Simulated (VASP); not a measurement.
# SiTe2 (P1) in VASP: single point with PBEsol

Aim: the single point of SiTe2 with PBEsol.

Everything below comes from runs of VASP 6.6.1. Logs are shortened: lines on timing, memory, paths and dates and some standing lists are left out, and cuts for length are marked.

### 1 The cell of the first run

The typed cell holds 24 atoms: a = 9.806 Å, b = 9.806 Å, c = 9.806 Å, α = 60.00°, β = 60.00°, γ = 60.00°.

### 2 Single point, PBEsol

Contents of INCAR:

```
PREC = Accurate
ENCUT = 400
EDIFF = 1E-6
ISMEAR = -1
SIGMA = 0.02
LREAL = F
LASPH = T
NELM = 120
ALGO = Normal
ISIF = 2
LWAVE = F
LCHARG = T
GGA = PS
LELF = T
LVHAR = T
NBANDS = 82
GGA_COMPAT = F
```

Contents of KPOINTS:

```
Automatic mesh
0
Gamma
  2 2 2
```

Contents of POSCAR:

```
SiTe2
1.0
    0.0000000000      6.9341924319      6.9341924319
    6.9341924319      0.0000000000      6.9341924319
    6.9341924319      6.9341924319      0.0000000000
Si Te
8 16
Direct
    0.0048971096     -0.0006393679     -0.0085168533
   -0.0074765736      0.0080710192      0.5015303562
    0.0017798756      0.5003121898      0.0011457715
    0.0018958228      0.4941075740      0.5008651020
    0.4947048317      0.0029792222     -0.0079629316
    0.4948005891      0.0009877863      0.4972106751
    0.4999648530      0.5004877690      0.0035993377
    0.4994249199      0.4985553161      0.4982903970
    0.1268947334      0.1251471615      0.1232966215
    0.3742804264      0.3747048449      0.3769428849
    0.1253759552      0.1238555186      0.6268647781
    0.3738221178      0.3772556827      0.8745607451
    0.1215275619      0.6256954278      0.1277675099
    0.3787448972      0.8741320723      0.3758101647
    0.1293503186      0.6233255051      0.6224220113
    0.3760112696      0.8747759108      0.8754364058
    0.6256215908      0.1274861505      0.1239582703
    0.8734509547      0.3760387422      0.3736187055
    0.6203989206      0.1266453893      0.6282035785
    0.8773070635      0.3739691428      0.8719993077
    0.6239056015      0.6253516242      0.1222481938
    0.8748334517      0.8733513757      0.3760657821
    0.6267688044      0.6220015586      0.6276102867
    0.8739094797      0.8751938397      0.8762402485
```

Potentials or basis: VASP PAW PBE potentials, release 64 (Si, Te).

The run is started by

```sh
$ cat potpaw_PBE.64/Si/POTCAR potpaw_PBE.64/Te/POTCAR > POTCAR
$ mpirun -np 1 vasp_std > vasp.out
```

OUTCAR:

```text
PREC = Accurate
   ENCUT = 400
   EDIFF = 1E-6
   ISMEAR = -1
   LREAL = F
   LASPH = T
   NELM = 120
   ISIF = 2
   GGA = PS

 ion  position               nearest neighbor table
   1  0.005  0.999  0.991-  11 2.92  24 2.97  16 2.97  13 2.99  20 3.00  17 3.04   9 3.04  22 3.08

   2  0.993  0.008  0.502-  18 2.95  19 2.98  11 3.00  24 3.00  22 3.03   9 3.03  15 3.08  14 3.09

   3  0.002  0.500  0.001-  13 2.98  12 2.98  18 2.98  24 3.00   9 3.00  21 3.03  15 3.03  20 3.04

   4  0.002  0.494  0.501-  11 2.96  20 2.97  10 2.98  13 2.99  18 2.99  23 3.00  15 3.03  22 3.04

   5  0.495  0.003  0.992-  16 2.91  19 2.91   9 2.95  12 3.00  21 3.02  24 3.04  14 3.07  17 3.10

   6  0.495  0.001  0.497-  14 2.92  11 2.96  17 2.99  10 2.99  16 3.03  23 3.04  22 3.04  19 3.06
[... 20 lines left out ...]
                            23 3.47  13 3.49
  17  0.626  0.127  0.124-   7 2.99   6 2.99   1 3.04   5 3.10  20 3.45  24 3.47  10 3.47  14 3.47
                            12 3.48  22 3.48
  18  0.873  0.376  0.374-   2 2.95   3 2.98   4 2.99   8 2.99  13 3.45  23 3.47  21 3.47   9 3.48
                            19 3.48  11 3.50
  19  0.620  0.127  0.628-   5 2.91   8 2.98   2 2.98   6 3.06  16 3.44  12 3.45  10 3.45  24 3.48
                            18 3.48  22 3.50
  20  0.877  0.374  0.872-   4 2.97   1 3.00   7 3.02   3 3.04  23 3.43  11 3.43  17 3.45   9 3.47
                            15 3.48  21 3.48
  21  0.624  0.625  0.122-   7 2.94   8 3.01   5 3.02   3 3.03  16 3.43  24 3.47  10 3.47  18 3.47
                            20 3.48  14 3.48
  22  0.875  0.873  0.376-   2 3.03   4 3.04   6 3.04   1 3.08  13 3.44  23 3.46  15 3.47  17 3.48
                             9 3.49  19 3.50
  23  0.627  0.622  0.628-   4 3.00   7 3.01   6 3.04   8 3.04  20 3.43  12 3.45  22 3.46  14 3.47
                            18 3.47  16 3.47
  24  0.874  0.875  0.876-   1 2.97   2 3.00   3 3.00   5 3.04  13 3.46  21 3.47  17 3.47  11 3.47
                            19 3.48  15 3.51

  LATTYP: Found a face centered cubic cell.
 ALAT       =    13.8683848638

  Lattice vectors:

 A1 = (   0.0000000000,   6.9341924319,   6.9341924319)
 A2 = (   6.9341924319,   0.0000000000,   6.9341924319)
 A3 = (   6.9341924319,   6.9341924319,   0.0000000000)

Analysis of symmetry for initial positions (statically):
=====================================================================
 Subroutine PRICEL returns:
 Original cell was already a primitive cell.

 Routine SETGRP: Setting up the symmetry group for a
 face centered cubic supercell.

 Subroutine GETGRP returns: Found  1 space group operations
 (whereof  1 operations were pure point group operations)
 out of a pool of 48 trial point group operations.

The static configuration has the point symmetry C_1 .

Analysis of symmetry for dynamics (positions and initial velocities):
=====================================================================
 Subroutine PRICEL returns:
 Original cell was already a primitive cell.

 Routine SETGRP: Setting up the symmetry group for a
 face centered cubic supercell.

 Subroutine GETGRP returns: Found  1 space group operations
 (whereof  1 operations were pure point group operations)
 out of a pool of 48 trial point group operations.

The dynamic configuration has the point symmetry C_1 .

 Subroutine INISYM returns: Found  1 space group operations
 (whereof  1 operations are pure point group operations),
 and found     1 'primitive' translations

----------------------------------------------------------------------------------------

                                     Primitive cell

  volume of cell :     666.8339

  direct lattice vectors                    reciprocal lattice vectors
     0.000000000  6.934192432  6.934192432    -0.072106450  0.072106450  0.072106450
     6.934192432  0.000000000  6.934192432     0.072106450 -0.072106450  0.072106450
     6.934192432  6.934192432  0.000000000     0.072106450  0.072106450 -0.072106450

  length of vectors
     9.806428981  9.806428981  9.806428981     0.124892035  0.124892035  0.124892035

  position of ions in fractional coordinates (direct lattice)
     0.004897110  0.999360632  0.991483147
     0.992523426  0.008071019  0.501530356
     0.001779876  0.500312190  0.001145771
     0.001895823  0.494107574  0.500865102
     0.494704832  0.002979222  0.992037068
     0.494800589  0.000987786  0.497210675
[... 16 lines left out ...]
     0.626768804  0.622001559  0.627610287
     0.873909480  0.875193840  0.876240248

  ion indices of the primitive-cell ions
   primitive index   ion index
                 1           1
                 2           2
                 3           3
                 4           4
                 5           5
                 6           6
[... 16 lines left out ...]
                23          23
                24          24

----------------------------------------------------------------------------------------

 KPOINTS: Automatic mesh

Automatic generation of k-mesh.
 Grid dimensions read from file:
 generate k-points for:    2    2    2

 Generating k-lattice:

  Cartesian coordinates                     Fractional coordinates (reciprocal lattice)
    -0.036053225  0.036053225  0.036053225     0.500000000  0.000000000  0.000000000
     0.036053225 -0.036053225  0.036053225     0.000000000  0.500000000  0.000000000
     0.036053225  0.036053225 -0.036053225     0.000000000  0.000000000  0.500000000

  Length of vectors
     0.062446017  0.062446017  0.062446017

  Shift w.r.t. Gamma in fractional coordinates (k-lattice)
     0.000000000  0.000000000  0.000000000

 Subroutine IBZKPT returns following result:
 ===========================================

 Found      8 irreducible k-points:

 Following reciprocal coordinates:
            Coordinates               Weight
  0.000000  0.000000  0.000000      1.000000
  0.500000  0.000000  0.000000      1.000000
  0.000000  0.500000  0.000000      1.000000
  0.000000  0.000000  0.500000      1.000000
  0.500000  0.500000  0.500000      1.000000
  0.500000  0.500000  0.000000      1.000000
  0.000000  0.500000  0.500000      1.000000
  0.500000  0.000000  0.500000      1.000000
   k-points           NKPTS =      8   k-points in BZ     NKDIM =      8   number of bands    NBANDS=     82
   number of dos      NEDOS =    301   number of ions     NIONS =     24
   total plane-waves  NPLWV = 262144
   dimension x,y,z NGX =    64 NGY =   64 NGZ =   64
   dimension x,y,z NGXF=   128 NGYF=  128 NGZF=  128
   ions per type =               8  16
   NGX,Y,Z   is equivalent  to a cutoff of  10.85, 10.85, 10.85 a.u.
   NGXF,Y,Z  is equivalent  to a cutoff of  21.70, 21.70, 21.70 a.u.
 SYSTEM =  unknown system
   PREC   = accura    normal or accurate (medium, high low for compatibility)
   ISTART =      0    job   : 0-new  1-cont  2-samecut
   ICHARG =      2    charge: 1-file 2-atom 10-const
   ISPIN  =      1    spin polarized calculation?
   LNONCOLLINEAR =      F non collinear calculations
   LSORBIT =      F    spin-orbit coupling
   LASPH  =      T    aspherical Exc in radial PAW
   ENCUT  =  400.0 eV  29.40 Ry    5.42 a.u.  15.99 15.99 15.99*2*pi/ulx,y,z
   NELM   =    120;   NELMIN=  2; NELMDL= -5     # of ELM steps
   EDIFF  = 0.1E-05   stopping-criterion for ELM
   LREAL  =      F    real-space projection
   EDIFFG = 0.1E-04   stopping-criterion for IOM
   NSW    =      0    number of steps for IOM
   IBRION =     -1    ionic relax: 0-MD 1-quasi-New 2-CG
   NFREE  =      0    steps in history (QN), initial steepest desc. (CG)
   ISIF   =      2    stress and relaxation
   ISYM   =      2    0-nonsym 1-usesym 2-fastsym
   POTIM  = 0.5000    time-step for ionic-motion
   TEBEG  =    0.0;   TEEND  =   0.0 temperature during run
   PSTRESS=    0.0 pullay stress
   NELECT =     128.0000    total number of electrons
   NUPDOWN=      -1.0000    fix difference up-down
   EMIN   =  10.00;   EMAX   =-10.00  energy-range for DOS
   EFERMI =   0.00;   METHOD = LEGACY
   ISMEAR =    -1;   SIGMA  =   0.02  broadening in eV -4-tet -1-fermi 0-gaus
   EFERMI_NEDOS =   21; number of points for ismear=-14 and -15
   IALGO  =     38    algorithm
   IMIX   =      4    mixing-type and parameters
     AMIX     =   0.40;   BMIX     =  1.00
     AMIX_MAG =   1.60;   BMIX_MAG =  1.00
  volume/ion in A,a.u.               =      27.78       187.50
  Fermi-wavevector in a.u.,A,eV,Ry     =   0.944363  1.784587 12.133966  0.891821
  Thomas-Fermi vector in A             =   2.072160
   LORBIT       =      0    0 simple, 1 ext, 2 COOP (PROOUT), +10 PAW based schemes
   GGA     = PS    functional components
   LHFCALC =     F    Hartree Fock is set to
   AEXX    =    0.0000 exact exchange contribution
   IVDW    =     0    specifies the selected vdW correction
   LEPSILON=     F    determine dielectric tensor
   LRPA    =     F    only Hartree local field effects (RPA)
 non-spin polarized calculation
  energy-cutoff  :      400.00
  volume of cell :      666.83
 maximum number of plane-waves:     12150
 NGX is ok and might be reduce to    64
   NGX = 31   NGY = 31   NGZ = 31

 number of electron     128.0000000 magnetization

 Free energy of the ion-electron system (eV)
  ---------------------------------------------------
  ext. energy  EPLUGINS =         0.00000000
  ---------------------------------------------------
  free energy    TOTEN  =       -92.92640879 eV

  energy without entropy =      -92.87052682  energy(sigma->0) =      -92.89846780

 E-fermi :   6.6085     XC(G=0):  -9.6105

 val. band max:        6.6053654900   @ k =   0.5000   0.0000   0.0000
 cond. band min:       6.6108724359   @ k =   0.0000   0.0000   0.5000
 fundamental gap:      0.0055069459
 Fermi energy:         6.6085213296

 k-point     1 :       0.0000    0.0000    0.0000
  band No.  band energies     occupation
      1      -6.9946      2.00000
      2      -5.4602      2.00000
      3      -5.4438      2.00000
      4      -5.4163      2.00000
      5      -5.3758      2.00000
      6      -5.3494      2.00000
[... 621 lines left out ...]
     75       8.0154      0.00000
     76       8.0213      0.00000
 [bands above 76 left out]

------------------------ aborting loop because EDIFF is reached ----------------------------------------

  FORCE on cell =-STRESS in cart. coord.  units (eV):
  Direction    XX          YY          ZZ          XY          YZ          ZX
  --------------------------------------------------------------------------------------
  -------------------------------------------------------------------------------------
  Total       -8.4662285     -8.5452184     -8.7113126      0.1377327     -0.0722382      0.0251669
  in kB      -20.3414966    -20.5312828    -20.9303513      0.3309253     -0.1735641      0.0604675
  external PRESSURE =     -20.6010436 kB  Pullay stress =       0.0000000 kB

 VOLUME and BASIS-vectors are now :
 -----------------------------------------------------------------------------
  energy-cutoff  :      400.00
  volume of cell :      666.83
      direct lattice vectors                 reciprocal lattice vectors
     0.000000000  6.934192432  6.934192432    -0.072106450  0.072106450  0.072106450
     6.934192432  0.000000000  6.934192432     0.072106450 -0.072106450  0.072106450
     6.934192432  6.934192432  0.000000000     0.072106450  0.072106450 -0.072106450

 POSITION                                       TOTAL-FORCE (eV/Angst)
 -----------------------------------------------------------------------------------
     13.80489      6.90909      6.96372         0.032512      0.023002     -0.032421
      3.53367     10.36006      6.93831        -0.017147      0.002367     -0.007474
      3.47721      0.02029      3.48160        -0.002725     -0.020417      0.002377
      6.89933      3.48624      3.43938        -0.007398     -0.015191      0.002139
      6.89963     10.30935      3.45104         0.054066      0.052512      0.010474
      3.45460      6.87880      3.43789        -0.015406      0.034546      0.019393
[... 16 lines left out ...]
      8.66505      8.69811      8.65921         0.025148      0.067274     -0.045965
     12.14478     12.13587     12.12862        -0.046274      0.025103     -0.042126
 -----------------------------------------------------------------------------------
    total drift:                               -0.000029     -0.000176     -0.000122

  FREE ENERGIE OF THE ION-ELECTRON SYSTEM (eV)
  ---------------------------------------------------
  free  energy   TOTEN  =       -92.9264087883 eV

  energy  without entropy=      -92.8705268196  energy(sigma->0) =      -92.89846780
```

It took 10 min on 1 thread of Oxide Virtual Turin-like, shared host; peak memory 0.65 GiB.

Results:

```
Free energy            : -92.9264 eV
Pressure               : -2.1 GPa
Largest force          : 0.123 eV/Å
Band gap on the k mesh : zero (bands 64 and 65 overlap by 0.55 eV)
```

Forces on the atoms (eV/Å):
```
Si   0.033  0.023 -0.032
Si  -0.017  0.002 -0.007
Si  -0.003 -0.020  0.002
Si  -0.007 -0.015  0.002
Si   0.054  0.053  0.010
Si  -0.015  0.035  0.019
Si   0.001  0.005 -0.021
Si   0.004  0.004  0.035
Te   0.007 -0.005 -0.046
Te  -0.067  0.029  0.003
Te  -0.015 -0.047 -0.023
Te   0.065 -0.025  0.031
Te  -0.023  0.081  0.079
Te   0.028 -0.008 -0.030
Te   0.020 -0.057  0.004
Te  -0.118 -0.031 -0.008
Te  -0.008 -0.042  0.036
Te  -0.002 -0.036  0.048
Te  -0.047 -0.004  0.039
Te   0.110  0.007 -0.007
Te   0.014 -0.020 -0.001
Te   0.008 -0.021 -0.046
Te   0.025  0.067 -0.046
Te  -0.046  0.025 -0.042
```

Caveat: the k points lie up to 0.39 Å⁻¹ apart, too coarse for converged energies and pressures of a metal; the atoms stand as in a frame of molecular dynamics; the structure was generated, so it needn't be the stable form of SiTe2; the PAW data sets were made with another functional, which shifts forces and pressure a little; spin-orbit coupling is left out, which moves the levels of the heavy elements.
